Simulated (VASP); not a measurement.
VASP runs on ZnS (space group P6_3mc) share one base input (PBE GGA, plane waves, VASP's PBE PAW potentials (set 64)) and change the settings named in each case.

**KPOINTS**
```
Automatic mesh
0
Gamma
7 7 2
0 0 0
```

### INCAR
```
SYSTEM = ZnS
PREC = Accurate
ENCUT = 300
EDIFF = 1E-6
NELM = 100
ALGO = Normal
LREAL = .FALSE.
LASPH = .TRUE.
ISMEAR = 0
SIGMA = 0.01
GGA = PE
LMAXMIX = 4
LWAVE = .FALSE.
LCHARG = .FALSE.
ISIF = 2
```

POSCAR:
```
ZnS
12.4227140
  0.3058759141   0.0000000000   0.0000000000
 -0.1529379168   0.2648962216   0.0000000000
  0.0000000000   0.0000000000   1.0000000000
Zn S
4 4
Cartesian
  0.1529381234   0.0882986522   0.7499300000
 -0.0000001261   0.1765975693   0.2499300000
  0.0000000000   0.0000000000   0.5000000000
  0.0000000000   0.0000000000   0.0000000000
  0.1529381234   0.0882986522   0.9377300000
 -0.0000001261   0.1765975693   0.4377300000
  0.0000000000   0.0000000000   0.6873400000
  0.0000000000   0.0000000000   0.1873400000
```

POTCAR, in this order: Zn S (PBE.64 set). Program: vasp_std.

| change | E(σ→0) (eV/atom) | pressure (GPa) | −TS (eV) |
|---|---|---|---|
| base run | -3.4156 | 2.81 | 0.0000 |
| EDIFF = 1E-09, ENCUT = 420, KPOINTS 10×10×3 Γ-centred mesh | -3.4169 | 2.86 | 0.0000 |
| ENCUT = 150, KPOINTS 2×2×2 Γ-centred mesh | 0.3503 | -231.15 | 0.0000 |
| EDIFF = 1E-03, ENCUT = 150, KPOINTS 8×8×8 Γ-centred mesh | 0.0390 | -235.51 | 0.0000 |
| ENCUT = 180, GGA removed, ISMEAR = -1, SIGMA = 0.272, KPOINTS 6×6×6 Γ-centred mesh, POTCAR Zn S (LDA.64 set) | -3.3973 | -85.41 | -0.0127 |
| EDIFF = 1E-04, ENCUT = 210, KPOINTS 8×8×8 Γ-centred mesh shifted by (0.5, 0.5, 0.5) | -3.2987 | -22.13 | 0.0000 |
| EDIFF = 1E-04, ENCUT = 240, GGA removed, SIGMA = 0.5, KPOINTS 2×2×2 Γ-centred mesh shifted by (0.5, 0.5, 0.5), POTCAR Zn S (LDA.64 set) | -4.1567 | -10.68 | 0.0000 |
| AEXX = 0.25, HFSCREEN = 0.2, ISYM = 3, LHFCALC = .TRUE., PRECFOCK = Fast, KPOINTS 2×2×2 Γ-centred mesh | -3.9275 | 4.78 | 0.0000 |
 Energies of different potentials or functionals have different zeros. At cut-offs of 150 to 240 eV the stress carries a large Pulay error, which would pull relaxed volumes low. The hybrid run also has a much coarser k-mesh (2×2×2) than the base run, so its higher pressure can't be put down to the functional.

The structure comes from a computed database's ZnS entry; how it stands against other phases isn't given here. The cell was not relaxed at this level, and it may have been scaled.
